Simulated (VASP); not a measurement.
Method: PBEsol GGA, VASP's PBE PAW potentials (set 64) (plane waves; VASP).

Input for VASP

INCAR:
```
! general
SYSTEM   = BaMgF4
PREC     = Accurate
ENCUT    = 520   ! plane-wave cut-off (eV)
LREAL    = .FALSE.   ! projection in real space or not
LASPH    = .TRUE.   ! aspherical one-centre terms

! electronic loop
EDIFF    = 1E-7
NELM     = 100   ! most electronic steps
ALGO     = Normal   ! blocked Davidson
LMAXMIX  = 4

! smearing
ISMEAR   = 0   ! Gaussian
SIGMA    = 0.01   ! width (eV)

! functional
GGA      = PS   ! PBEsol

! ions
ISIF     = 2   ! forces and stress, cell fixed

! output
LWAVE    = .FALSE.
LCHARG   = .FALSE.

! other
LCALCPOL = .TRUE.
DIPOL    = 0.123 0.137 0.151
```

**KPOINTS**
```
Automatic mesh
0
Gamma
6 6 5
0 0 0
```

File POSCAR:
```
BaMgF4
14.5300940
  0.1413899675  -0.5000000085   0.0000000000
  0.1413899675   0.5000000085   0.0000000000
  0.0000000000   0.0000000000   0.4015341222
Ba Mg F
2 2 8
Cart
  0.1413899675  -0.1494157559   0.0693610461
  0.1413899675   0.1494157559   0.2701281072
  0.1413899675  -0.4153036945   0.0743675727
  0.1413899675   0.4153036945   0.2751346338
  0.1413899675   0.0784223879   0.0757457796
  0.1413899675  -0.0784223879   0.2765128407
  0.1413899675  -0.3146090142   0.1621328726
  0.1413899675   0.3146090142   0.3628999337
  0.1413899675   0.4918930033  -0.0182181277
  0.1413899675  -0.4918930033   0.1825489334
  0.1413899675   0.3240934504   0.1784731240
  0.1413899675  -0.3240934504   0.3792401851
```

POTCAR, in this order: Ba_sv Mg F (PBE.64 set). Program: vasp_std.

Output

**OUTCAR**
```
 ion  position               nearest neighbor table
   1  0.649  0.351  0.173-  11 2.62  11 2.62   8 2.64   8 2.64   7 2.75  12 2.87   6 3.01   9 3.17
                             9 3.17   6 3.18   5 3.31   4 3.63   4 3.63   4 3.75   4 3.75   3 3.86
   2  0.351  0.649  0.673-  12 2.62  12 2.62   7 2.64   7 2.64   8 2.75  11 2.87   5 3.01  10 3.17
                            10 3.17   5 3.18   6 3.31   3 3.63   3 3.63   3 3.75   3 3.75   4 3.86
   3  0.915  0.085  0.185-   9 1.90  10 1.93  12 1.93   7 1.94   5 2.06   5 2.06   2 3.63   2 3.63
                             2 3.75   2 3.75   1 3.86   1 3.97   1 3.97
   4  0.085  0.915  0.685-  10 1.90   9 1.93  11 1.93   8 1.94   6 2.06   6 2.06   1 3.63   1 3.63
                             1 3.75   1 3.75   2 3.86   2 3.97   2 3.97
   5  0.422  0.578  0.189-   3 2.06   3 2.06   2 3.01   2 3.18   1 3.31
   6  0.578  0.422  0.689-   4 2.06   4 2.06   1 3.01   1 3.18   2 3.31
   7  0.815  0.185  0.404-   3 1.94   2 2.64   2 2.64   1 2.75
   8  0.185  0.815  0.904-   4 1.94   1 2.64   1 2.64   2 2.75
   9  0.008  0.992  0.955-   3 1.90   4 1.93   1 3.17   1 3.17
  10  0.992  0.008  0.455-   4 1.90   3 1.93   2 3.17   2 3.17
  11  0.176  0.824  0.444-   4 1.93   1 2.62   1 2.62   2 2.87
  12  0.824  0.176  0.944-   3 1.93   2 2.62   2 2.62   1 2.87
  LATTYP: Found a base centered orthorhombic cell.
 ALAT       =     4.1088190366
 B/A-ratio  =     3.5363188587
 C/A-ratio  =     1.4199526647
 Subroutine PRICEL returns:
 Original cell was already a primitive cell.
 Subroutine GETGRP returns: Found  4 space group operations
The static configuration has the point symmetry C_1h.
 The point group associated with its full space group is C_2v.
The dynamic configuration has the point symmetry C_1h.
 Subroutine INISYM returns: Found  4 space group operations
 Subroutine IBZKPT returns following result:
 Found     39 irreducible k-points:

 Following reciprocal coordinates:
            Coordinates               Weight
  0.000000  0.000000  0.000000      1.000000
  0.166667  0.000000  0.000000      4.000000
  0.333333  0.000000  0.000000      4.000000
  0.500000  0.000000  0.000000      2.000000
  0.166667  0.166667  0.000000      2.000000
  0.333333  0.166667  0.000000      4.000000
  0.500000  0.166667  0.000000      4.000000
 -0.333333  0.166667  0.000000      4.000000
 -0.166667  0.166667  0.000000      2.000000
  0.333333  0.333333  0.000000      2.000000
  0.500000  0.333333  0.000000      4.000000
 -0.333333  0.333333  0.000000      2.000000
  0.500000  0.500000  0.000000      1.000000
  0.000000  0.000000  0.200000      2.000000
  0.166667  0.000000  0.200000      8.000000
  0.333333  0.000000  0.200000      8.000000
  0.500000  0.000000  0.200000      4.000000
  0.166667  0.166667  0.200000      4.000000
  0.333333  0.166667  0.200000      8.000000
  0.500000  0.166667  0.200000      8.000000
 -0.333333  0.166667  0.200000      8.000000
 -0.166667  0.166667  0.200000      4.000000
  0.333333  0.333333  0.200000      4.000000
  0.500000  0.333333  0.200000      8.000000
 -0.333333  0.333333  0.200000      4.000000
  0.500000  0.500000  0.200000      2.000000
  0.000000  0.000000  0.400000      2.000000
  0.166667  0.000000  0.400000      8.000000
  0.333333  0.000000  0.400000      8.000000
  0.500000  0.000000  0.400000      4.000000
  0.166667  0.166667  0.400000      4.000000
  0.333333  0.166667  0.400000      8.000000
  0.500000  0.166667  0.400000      8.000000
 -0.333333  0.166667  0.400000      8.000000
 -0.166667  0.166667  0.400000      4.000000
  0.333333  0.333333  0.400000      4.000000
  0.500000  0.333333  0.400000      8.000000
 -0.333333  0.333333  0.400000      4.000000
  0.500000  0.500000  0.400000      2.000000
 Subroutine IBZKPT_HF returns following result:
   k-points           NKPTS =     39   k-points in BZ     NKDIM =     39   number of bands    NBANDS=     48
   number of dos      NEDOS =    301   number of ions     NIONS =     12
...
```

File OSZICAR:
```
       N       E                     dE             d eps       ncg     rms          rms(c)
DAV:   1     0.581427335152E+03    0.58143E+03   -0.42822E+04  3744   0.156E+03
DAV:   2    -0.346596615755E+02   -0.61609E+03   -0.59979E+03  4768   0.350E+02
DAV:   3    -0.710791431252E+02   -0.36419E+02   -0.36255E+02  4336   0.922E+01
DAV:   4    -0.724034222544E+02   -0.13243E+01   -0.13233E+01  5456   0.140E+01
DAV:   5    -0.724150695692E+02   -0.11647E-01   -0.11646E-01  4320   0.156E+00    0.139E+01
DAV:   6    -0.676197832029E+02    0.47953E+01   -0.23179E+01  4264   0.244E+01    0.617E+00
DAV:   7    -0.676539310929E+02   -0.34148E-01   -0.11224E+00  5040   0.488E+00    0.349E+00
DAV:   8    -0.676708273347E+02   -0.16896E-01   -0.16656E-01  4288   0.279E+00    0.683E-01
DAV:   9    -0.676748935244E+02   -0.40662E-02   -0.27117E-02  4344   0.111E+00    0.205E-01
DAV:  10    -0.676786831818E+02   -0.37897E-02   -0.13083E-02  4776   0.725E-01    0.142E-01
DAV:  11    -0.676788762330E+02   -0.19305E-03   -0.24147E-03  4424   0.394E-01    0.400E-02
DAV:  12    -0.676789748480E+02   -0.98615E-04   -0.32668E-04  4264   0.132E-01    0.134E-02
DAV:  13    -0.676789852491E+02   -0.10401E-04   -0.80730E-05  4584   0.533E-02    0.116E-02
DAV:  14    -0.676789872487E+02   -0.19996E-05   -0.22121E-05  4280   0.343E-02    0.426E-03
DAV:  15    -0.676789873340E+02   -0.85299E-07   -0.32494E-06  4352   0.125E-02    0.134E-03
DAV:  16    -0.676789874038E+02   -0.69739E-07   -0.57119E-07  3952   0.413E-03
   1 F= -.67678987E+02 E0= -.67678987E+02  d E =-.264811E-14
```

**OUTCAR**
```
------------------------ aborting loop because EDIFF is reached ----------------------------------------
  FORCE on cell =-STRESS in cart. coord.  units (eV):
  Direction    XX          YY          ZZ          XY          YZ          ZX
  --------------------------------------------------------------------------------------
  Total        0.3020772      0.6578798      0.2658341      0.0000000      0.0000000      0.0000000
  in kB        2.7789596      6.0521657      2.4455411      0.0000000      0.0000000      0.0000000
  external PRESSURE =       3.7588888 kB  Pullay stress =       0.0000000 kB
  volume of cell :      174.16
      direct lattice vectors                 reciprocal lattice vectors
     2.054409518 -7.265047123  0.000000000     0.243378935 -0.068822678  0.000000000
     2.054409518  7.265047123  0.000000000     0.243378935  0.068822678  0.000000000
     0.000000000  0.000000000  5.834328540     0.000000000  0.000000000  0.171399330
 POSITION                                       TOTAL-FORCE (eV/Angst)
 -----------------------------------------------------------------------------------
      2.05441     -2.17102      1.00782         0.000000      0.143084     -0.071098
      2.05441      2.17102      3.92499         0.000000     -0.143084     -0.071098
      2.05441     -6.03440      1.08057         0.000000      0.077578      0.041407
      2.05441      6.03440      3.99773         0.000000     -0.077578      0.041407
      2.05441      1.13948      1.10059         0.000000      0.102840      0.021859
      2.05441     -1.13948      4.01776         0.000000     -0.102840      0.021859
      2.05441     -4.57130      2.35581         0.000000      0.413444      0.187810
      2.05441      4.57130      5.27297         0.000000     -0.413444      0.187810
      2.05441      7.14725      5.56962         0.000000     -0.159814      0.080855
      2.05441     -7.14725      2.65245         0.000000      0.159814      0.080855
      2.05441      4.70911      2.59323         0.000000     -0.336998     -0.260832
      2.05441     -4.70911      5.51040         0.000000      0.336998     -0.260832
 -----------------------------------------------------------------------------------
    total drift:                               -0.000000      0.000000     -0.002761
  FREE ENERGIE OF THE ION-ELECTRON SYSTEM (eV)
  ---------------------------------------------------
  free  energy   TOTEN  =       -67.6789874038 eV

  energy  without entropy=      -67.6789874038  energy(sigma->0) =      -67.67898740

            Ionic dipole moment: p[ion]=(   -13.96998    -8.13685   -40.85737 ) |e| Angst

 Total electronic dipole moment: p[elc]=(    -0.00000     0.00000    -3.68932 ) |e| Angst
```
(Selected blocks of OUTCAR.)

The structure comes from a computed database's BaMgF4 entry (Cmc2_1); how it stands against other phases isn't given here. It was relaxed first, and the atoms were then moved 0.7 of the way towards a centrosymmetric structure, as one point on a path for the polarization. So this isn't the equilibrium structure, and forces remain on the atoms.
